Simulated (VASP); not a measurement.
# Adsorption sites of CO on Mo(110), part 2 of 9

Aim: adsorption energies of CO on the high-symmetry sites of Mo(110), at a coverage of 1/4.

VASP 6.6.1, plane waves and PAW; the level of theory is named at each step.

So far. Step 2 (The bulk reference): Energy at zero smearing: -10.36973 eV.

## 3. Relaxing the slab

Level of this step: RPBE; plane waves and PAW (Mo) (VASP).

System of this step: Mo(110). The cell holds 12 atoms: 12 Mo. Cell: a = 6.329 Å, b = 5.481 Å, c = 19.475 Å, α = 90.0°, β = 90.0°, γ = 54.7°. It derives from Mo. 3 layers of bcc Mo, cut at this functional's lattice. Vacuum lies along c.

The free atoms relax, while those held by selective dynamics keep their cut positions.

File INCAR:

```
SYSTEM = Mo
PREC = Normal
ENCUT = 440
EDIFF = 1E-05
NELM = 120
ISMEAR = 1
SIGMA = 0.15
LREAL = Auto
ALGO = Fast
GGA = RP
NBANDS = 48
LASPH = .TRUE.
LORBIT = 11
LWAVE = .FALSE.
LCHARG = .FALSE.
KPAR = 2
NCORE = 2
IBRION = 2
NSW = 40
ISIF = 2
EDIFFG = -0.03
POTIM = 0.4
MAXMIX = 40
IDIPOL = 3
LDIPOL = .TRUE.
DIPOL = 0.5 0.5 0.5
```

File POSCAR:

```
Mo
1.0
    6.3286272748      0.0000000000      0.0000000000
    3.1643136374      4.4750152616      0.0000000000
    0.0000000000      0.0000000000     19.4750152616
Mo
12
Selective dynamics
Direct
    0.0000000000      0.0000000000      0.3851088100  F F F
    0.5000000000      0.0000000000      0.3851088100  F F F
    0.0000000000      0.5000000000      0.3851088100  F F F
    0.5000000000      0.5000000000      0.3851088100  F F F
    0.7500000000      0.5000000000      0.5000000000  T T T
    0.2500000000      0.5000000000      0.5000000000  T T T
    0.7500000000      0.0000000000      0.5000000000  T T T
    0.2500000000      0.0000000000      0.5000000000  T T T
    0.0000000000      0.0000000000      0.6148911900  T T T
    0.5000000000      0.0000000000      0.6148911900  T T T
    0.0000000000      0.5000000000      0.6148911900  T T T
    0.5000000000      0.5000000000      0.6148911900  T T T
```

File KPOINTS:

```
Automatic mesh
0
Gamma
5 5 1
0 0 0
```

PAW data sets: Mo (PBE family, release 64).

Launch:

```
> mpirun -np 4 vasp_std
```

Output:

```text
[banner, memory and clock lines left out]
running    4 mpi-ranks, on    1 nodes
 distrk:  each k-point on    2 cores,    2 groups
 distr:  one band on    2 cores,    1 groups

 POSCAR found type information on POSCAR Mo
 POSCAR found :  1 types and      12 ions
 [... a notice as in an earlier step ...]

 LDA part: xc-table for (Slater+PW92), standard interpolation
 POSCAR, INCAR and KPOINTS ok, starting setup
 FFT: planning ... GRIDC
 FFT: planning ... GRID_SOFT
 FFT: planning ... GRID
 WAVECAR not read
 entering main loop
       N       E                     dE             d eps       ncg     rms          rms(c)
DAV:   1     0.341923008177E+03    0.34192E+03   -0.24186E+04   864   0.103E+03
DAV:   2    -0.777547971952E+02   -0.41968E+03   -0.39273E+03  1192   0.220E+02
DAV:   3    -0.120469355789E+03   -0.42715E+02   -0.40639E+02  1176   0.662E+01
DAV:   4    -0.123777007731E+03   -0.33077E+01   -0.32314E+01  1448   0.168E+01
DAV:   5    -0.123894818053E+03   -0.11781E+00   -0.11526E+00  1376   0.322E+00    0.377E+01
RMM:   6    -0.117200700857E+03    0.66941E+01   -0.21953E+01   909   0.146E+01    0.151E+01
RMM:   7    -0.117479785792E+03   -0.27908E+00   -0.21810E+01   937   0.148E+01    0.961E+00
RMM:   8    -0.114383358067E+03    0.30964E+01   -0.74665E+00   907   0.971E+00    0.204E+00
RMM:   9    -0.115488650790E+03   -0.11053E+01   -0.46583E+00  1127   0.461E+00    0.446E+00
RMM:  10    -0.114587372682E+03    0.90128E+00   -0.89426E-01  1017   0.264E+00    0.163E+00
RMM:  11    -0.114544285271E+03    0.43087E-01   -0.60769E-01  1049   0.199E+00    0.835E-01
RMM:  12    -0.114541463836E+03    0.28214E-02   -0.96894E-02  1100   0.913E-01    0.246E-01
RMM:  13    -0.114542441878E+03   -0.97804E-03   -0.37664E-02  1217   0.386E-01    0.168E-01
RMM:  14    -0.114539281521E+03    0.31604E-02   -0.56851E-03  1021   0.232E-01    0.119E-01
RMM:  15    -0.114537682014E+03    0.15995E-02   -0.28535E-03  1082   0.111E-01    0.814E-02
RMM:  16    -0.114537439440E+03    0.24257E-03   -0.10751E-03  1195   0.648E-02    0.538E-02
RMM:  17    -0.114537379180E+03    0.60260E-04   -0.51315E-04  1009   0.558E-02    0.208E-02
RMM:  18    -0.114537488562E+03   -0.10938E-03   -0.33453E-04  1053   0.386E-02    0.130E-02
RMM:  19    -0.114537610491E+03   -0.12193E-03   -0.11390E-04   853   0.247E-02    0.768E-03
RMM:  20    -0.114537703035E+03   -0.92544E-04   -0.49315E-05   657   0.163E-02    0.123E-02
RMM:  21    -0.114537850099E+03   -0.14706E-03   -0.15854E-05   555   0.126E-02    0.280E-03
RMM:  22    -0.114537937764E+03   -0.87665E-04   -0.13314E-05   542   0.868E-03    0.213E-03
RMM:  23    -0.114537950816E+03   -0.13052E-04   -0.38061E-06   439   0.541E-03    0.138E-03
RMM:  24    -0.114537958227E+03   -0.74108E-05   -0.26864E-06   383   0.456E-03
   1 F= -.11453796E+03 E0= -.11453870E+03  d E =-.114538E+03
 curvature:   0.00 expect dE= 0.000E+00 dE for cont linesearch  0.000E+00
 trial: gam= 0.00000 g(F)=  0.601E-01 g(S)=  0.000E+00 ort = 0.000E+00 (trialstep = 0.100E+01)
 search vector abs. value=  0.601E-01
 bond charge predicted
       N       E                     dE             d eps       ncg     rms          rms(c)
DAV:   1    -0.114591178550E+03   -0.53228E-01   -0.69860E+00   912   0.955E+00    0.522E-01
RMM:   2    -0.114592212797E+03   -0.10342E-02   -0.38302E-02   878   0.779E-01    0.315E-01
RMM:   3    -0.114591546501E+03    0.66630E-03   -0.11752E-02   940   0.358E-01    0.143E-01
RMM:   4    -0.114591897560E+03   -0.35106E-03   -0.53885E-03  1132   0.176E-01    0.404E-02
RMM:   5    -0.114592003068E+03   -0.10551E-03   -0.14567E-03  1207   0.769E-02    0.281E-02
RMM:   6    -0.114592047901E+03   -0.44833E-04   -0.28964E-04  1062   0.364E-02    0.882E-03
RMM:   7    -0.114592053246E+03   -0.53447E-05   -0.63799E-05   705   0.194E-02
   2 F= -.11459205E+03 E0= -.11459367E+03  d E =-.540950E-01
[...]
3 F= -.11467143E+03 E0= -.11467499E+03  d E =-.133467E+00
[...]
4 F= -.11467340E+03 E0= -.11467716E+03  d E =-.135438E+00
[...]
5 F= -.11472258E+03 E0= -.11472705E+03  d E =-.491813E-01
[...]
6 F= -.11476416E+03 E0= -.11476915E+03  d E =-.907671E-01
 curvature:  -3.84 expect dE=-0.197E-02 dE for cont linesearch -0.441E-03
 ZBRENT: extrapolating
 opt :   4.2883  next Energy=  -114.764573 (dE=-0.912E-01)
 bond charge predicted
       N       E                     dE             d eps       ncg     rms          rms(c)
DAV:   1    -0.114764897856E+03   -0.73745E-03   -0.66073E-01   944   0.297E+00    0.151E-01
RMM:   2    -0.114764537486E+03    0.36037E-03   -0.22891E-03   874   0.248E-01    0.193E-02
RMM:   3    -0.114764627560E+03   -0.90075E-04   -0.91637E-04  1089   0.768E-02    0.100E-02
RMM:   4    -0.114764644736E+03   -0.17176E-04   -0.17902E-04   976   0.317E-02    0.559E-03
RMM:   5    -0.114764646960E+03   -0.22243E-05   -0.26033E-05   574   0.138E-02
   7 F= -.11476465E+03 E0= -.11476962E+03  d E =-.912509E-01
 curvature:  -3.57 expect dE=-0.489E-03 dE for cont linesearch -0.529E-05
 trial: gam=-0.02974 g(F)=  0.137E-03 g(S)=  0.000E+00 ort =-0.323E-03 (trialstep = 0.199E+01)
 search vector abs. value=  0.218E-03
 reached required accuracy - stopping structural energy minimisation
```

Wall time 1.9 min (4 MPI ranks of Intel Xeon 6975P-C (Granite Rapids), shared host); peak memory 0.97 GiB; 7 min of CPU time.

From OUTCAR (step 3):

```text
  LATTYP: Found a base centered orthorhombic cell.
 ALAT       =     6.3286272748
 B/A-ratio  =     1.4142135624
 C/A-ratio  =     3.0772890259

 Subroutine GETGRP returns: Found  8 space group operations
 (whereof  8 operations were pure point group operations)

The static configuration has the point symmetry D_2h.

 Found      9 irreducible k-points:

   k-points           NKPTS =      9   k-points in BZ     NKDIM =      9   number of bands    NBANDS=     48

   dimension x,y,z NGX =    32 NGY =   28 NGZ =  100
   dimension x,y,z NGXF=    64 NGYF=   56 NGZF=  200

   ENCUT  =  440.0 eV  32.34 Ry    5.69 a.u.  10.82  9.37 33.31*2*pi/ulx,y,z

   NELECT =      72.0000    total number of electrons

 dipolmoment           0.000000      0.000000     -0.000820 electrons x Angstroem

 E-fermi :  -0.6320

 k-point     1 :       0.0000    0.0000    0.0000
  band No.  band energies     occupation
    ...
     27      -1.6489      2.00000
     28      -1.6489      2.00000
     29      -1.5012      2.00000
     30      -0.8540      2.05706
     31      -0.7457      1.95708
     32      -0.3708     -0.03358
     33      -0.3707     -0.03357
     34      -0.3409     -0.01930
     35       0.2117     -0.00000
     36       0.6690     -0.00000
    ...

 k-point     2 :       0.2000    0.0000    0.0000
  band No.  band energies     occupation
    ...
     29      -1.1461      2.00001
     30      -1.1313      2.00003
     31      -1.0615      2.00039
     32      -0.9037      2.02798
     33      -0.8021      2.06805
     34      -0.4609     -0.06845
     35      -0.1744     -0.00014
     36      -0.0381     -0.00000
     37       0.1013     -0.00000
     38       0.2405     -0.00000
    ...

  Total       -9.4216516    -11.6368542      0.2643648      0.0000000      0.0000000      0.0000000
  in kB      -27.3688014    -33.8037070      0.7679490      0.0000000      0.0000000      0.0000000
  external PRESSURE =     -20.1348531 kB  Pullay stress =       0.0000000 kB

  energy-cutoff  :      440.00
  volume of cell :      551.55
      direct lattice vectors                 reciprocal lattice vectors
     6.328627275  0.000000000  0.000000000     0.158012150 -0.111731463  0.000000000
     3.164313637  4.475015262  0.000000000     0.000000000  0.223462925  0.000000000
     0.000000000  0.000000000 19.475015262     0.000000000  0.000000000  0.051347842

 POSITION                                       TOTAL-FORCE (eV/Angst)
 -----------------------------------------------------------------------------------
      0.00000      0.00000      7.50000        -0.000000      0.000000     -0.008187
      3.16431      0.00000      7.50000        -0.000000      0.000000     -0.008187
      1.58216      2.23751      7.50000         0.000000      0.000000     -0.008187
      4.74647      2.23751      7.50000        -0.000000      0.000000     -0.008187
      6.32863      2.23751      9.65167         0.000000      0.000000     -0.016566
      3.16431      2.23751      9.65167         0.000000     -0.000000     -0.016566
      4.74647      0.00000      9.65167         0.000000      0.000000     -0.016566
      1.58216      0.00000      9.65167         0.000000     -0.000000     -0.016566
      0.00000      0.00000     11.80010         0.000000      0.000000      0.024753
      3.16431      0.00000     11.80010         0.000000      0.000000      0.024753
      1.58216      2.23751     11.80010        -0.000000      0.000000      0.024753
      4.74647      2.23751     11.80010        -0.000000      0.000000      0.024753
 -----------------------------------------------------------------------------------
    total drift:                               -0.000000      0.000000     -0.012016

  FREE ENERGIE OF THE ION-ELECTRON SYSTEM (eV)
  ---------------------------------------------------
  free  energy   TOTEN  =      -114.7646469605 eV

  energy  without entropy=     -114.7795804215  energy(sigma->0) =     -114.76962478

 reached required accuracy - stopping structural energy minimisation

 vacuum level on the upper side and lower side of the slab         3.973         3.966

 total charge
# of ion       s       p       d       tot
------------------------------------------
    1        0.506   0.403   4.263   5.172
    2        0.506   0.403   4.263   5.172
    3        0.506   0.403   4.263   5.172
    4        0.506   0.403   4.263   5.172
    5        0.536   0.572   4.343   5.451
    6        0.536   0.572   4.343   5.451
    7        0.536   0.572   4.343   5.451
    8        0.536   0.572   4.343   5.451
    9        0.507   0.403   4.265   5.175
   10        0.507   0.403   4.265   5.175
   11        0.507   0.403   4.265   5.175
   12        0.507   0.403   4.265   5.175
--------------------------------------------------
tot          6.193   5.513  51.482  63.188

[... 7 further parts left out ...]
```

CONTCAR:

```
Mo
   1.00000000000000
     6.3286272747999996    0.0000000000000000    0.0000000000000000
     3.1643136373999998    4.4750152616000003    0.0000000000000000
     0.0000000000000000    0.0000000000000000   19.4750152615999994
  Mo
    12
Selective dynamics
Direct
     0.0000000000000000    0.0000000000000000    0.3851088099999984   F   F   F
     0.5000000000000000    0.0000000000000000    0.3851088099999984   F   F   F
     0.0000000000000000    0.5000000000000000    0.3851088099999984   F   F   F
     0.5000000000000000    0.5000000000000000    0.3851088099999984   F   F   F
     0.7500000000000000    0.5000000000000000    0.4955925736484074   T   T   T
     0.2500000000000000    0.5000000000000000    0.4955925736484074   T   T   T
     0.7500000000000000    0.0000000000000000    0.4955925736484074   T   T   T
     0.2500000000000000    0.0000000000000000    0.4955925736484074   T   T   T
     0.0000000000000000    0.0000000000000000    0.6059095713097897   T   T   T
     0.5000000000000000    0.0000000000000000    0.6059095713097897   T   T   T
     0.0000000000000000    0.5000000000000000    0.6059095713097897   T   T   T
     0.5000000000000000    0.5000000000000000    0.6059095713097897   T   T   T
```

The run keeps the 4 symmetry operations of its start, so it cannot find a distortion of lower symmetry.

Step by step:

| step | energy less that of the first step (eV) | largest force (eV/Å) |
| --- | --- | --- |
| 1 | 0.0000 | 0.6238 |
| 2 | -0.0541 | 0.4953 |
| 3 | -0.1335 | 0.4426 |
| 4 | -0.1354 | 0.5187 |
| 5 | -0.1846 | 0.3629 |
| 6 | -0.2262 | 0.0534 |
| 7 | -0.2267 | 0.0248 |

The atoms that moved most (Å):

| atom | dx | dy | dz | length |
| --- | --- | --- | --- | --- |
| Mo12 | 0.000 | 0.000 | -0.175 | 0.175 |
| Mo11 | 0.000 | 0.000 | -0.175 | 0.175 |
| Mo10 | 0.000 | 0.000 | -0.175 | 0.175 |
| Mo9 | 0.000 | 0.000 | -0.175 | 0.175 |
| Mo8 | 0.000 | 0.000 | -0.086 | 0.086 |
| Mo7 | 0.000 | 0.000 | -0.086 | 0.086 |
| Mo6 | 0.000 | 0.000 | -0.086 | 0.086 |
| Mo5 | 0.000 | 0.000 | -0.086 | 0.086 |

Final coordinates:

```
Mo
1.0
     6.32863    0.00000    0.00000
     3.16431    4.47502    0.00000
     0.00000    0.00000   19.47502
Mo
12
Direct
  0.00000 0.00000 0.38511
  0.50000 0.00000 0.38511
  0.00000 0.50000 0.38511
  0.50000 0.50000 0.38511
  0.75000 0.50000 0.49559
  0.25000 0.50000 0.49559
  0.75000 0.00000 0.49559
  0.25000 0.00000 0.49559
  0.00000 0.00000 0.60591
  0.50000 0.00000 0.60591
  0.00000 0.50000 0.60591
  0.50000 0.50000 0.60591
```

This step gave:

```
electronic steps        : 72
electrons               : 72
free energy (TOTEN)     : -114.7646 eV
energy at zero smearing : -114.7696 eV
Fermi energy            : -0.632 eV
dipole moment           : 0, 0, -8.20e-4 e·Å
```

The run ended after 7 ionic steps, 0.227 eV below its first step, once the forces on the free atoms met EDIFFG = -0.03.

(Continued in part 3 of 9.)

[Lines on the potential files, build, host, timing and source positions are cut from VASP's logs without a mark.]

[Logs are printed without paths, hosts, clocks, repeated set-up lines and the standing remarks that a program may print on its own settings, such as how far it seeks lower states.]

[Hosts, paths, dates, database ids (printed as entryN), source tags and the programs' standing remarks are cut or masked in the printed files.]

[Runs that stopped without an error message from VASP are left out.]

[In band tables of VASP the shares of atoms and orbitals are scaled to a sum of 1 inside the atoms' spheres.]
